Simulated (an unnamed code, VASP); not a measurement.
MgIBr3: VASP beside the unnamed code

```
CELL_PARAMETERS angstrom
5.63250 0.00000 0.00000
0.00000 5.63250 0.00000
0.00000 0.00000 5.63250
ATOMIC_POSITIONS crystal
Mg 0.00000 0.00000 0.00000
I 0.50000 0.50000 0.50000
Br 0.00000 0.50000 0.50000
Br 0.50000 0.00000 0.50000
Br 0.50000 0.50000 0.00000
```

The cell was built by a generator and needn't be a form met in nature.

Alike in both runs: task single point; functional PBE; k mesh 3 × 3 × 3; no spin polarisation.

```csv
,VASP,unnamed code
version,VASP 6.6.1,unnamed code
potentials or method,"VASP PAW PBE potentials, release 64 (Mg, I, Br)",PAW plane waves
plane-wave cutoff (eV),520,800
occupations,"fermi-dirac, width 0.1 eV",fermi-dirac
valence electrons in the cell,30,48
```

```csv
,VASP,unnamed code,unnamed code less VASP
gap on the k mesh at the Fermi level (eV),none,none,-
pressure (GPa),3.5,3.5,+0.04
```

A gap of «none» marks a metal or a gap that the smearing closes. The two sets of potentials don't hold the same shells in valence.

Caveats: the k mesh is coarse (spacing up to 0.37 Å⁻¹), so the values aren't converged. Spin-orbit coupling is left out, which matters for the levels of I.

Time and hardware:

- unnamed code: 1.8 s of wall time on 1 thread of an AMD EPYC 9B45 (Zen 5), started by `dft run input.yaml --threads 1 --pin off --max-ram 2560MiB --backend cpu --events-out ev --progress --plain --runs-dir out`.

Each run was timed once on a shared host, so it is rough. A run may also have computed things that aren't shown. The unnamed code was a development build.
